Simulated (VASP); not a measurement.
Cost and result of VASP (PAW) for the band gap of Mg3Sb2 (a-la2o3). Gaps are without spin-orbit coupling. Each level names its cell: its own relaxed one, PBE's, or the starting one. A gap is the smallest over the k-mesh and a band path; hybrids may have named points in place of the path, and GW has the mesh alone. The cost counts the self-consistent run with its band path or extra points (for GW, with the PBE run and the diagonalisation ahead of it), each on the mesh and cut-off of its row, so the ratios hold those differences too. With PBE it took about 70 core-seconds. Times come from single runs on busy shared machines, so they are rough: good to a factor of about 2.

Unless said otherwise, spin-orbit coupling is left out, though it shifts the bands of the heavy elements here.

```json
[
 {"level": "LDA (own cell)", "k-mesh": "6×6×4", "cut-off (eV)": "520", "band gap (eV)": "0.14", "cost over PBE": "within a factor of 2"},
 {"level": "PBEsol (own cell)", "k-mesh": "6×6×4", "cut-off (eV)": "520", "band gap (eV)": "0.16", "cost over PBE": "within a factor of 2"},
 {"level": "PBE (own cell)", "k-mesh": "6×6×4", "cut-off (eV)": "520", "band gap (eV)": "0.19", "cost over PBE": "reference"},
 {"level": "r2SCAN (own cell)", "k-mesh": "6×6×4", "cut-off (eV)": "520", "band gap (eV)": "0.56", "cost over PBE": "about 4 times"},
 {"level": "SCAN (own cell)", "k-mesh": "6×6×4", "cut-off (eV)": "520", "band gap (eV)": "?", "cost over PBE": "?"}
]
```

**Question.** Complete the blanks.

**Answer.** 
- SCAN (own cell), band gap (eV): 0.44
- SCAN (own cell), cost over PBE: about 5 times

Left out are levels that failed, ran on another kind of processor or have no fit band path; at most nine are shown.

The compound is Mg3Sb2 in the a-la2o3 structure.
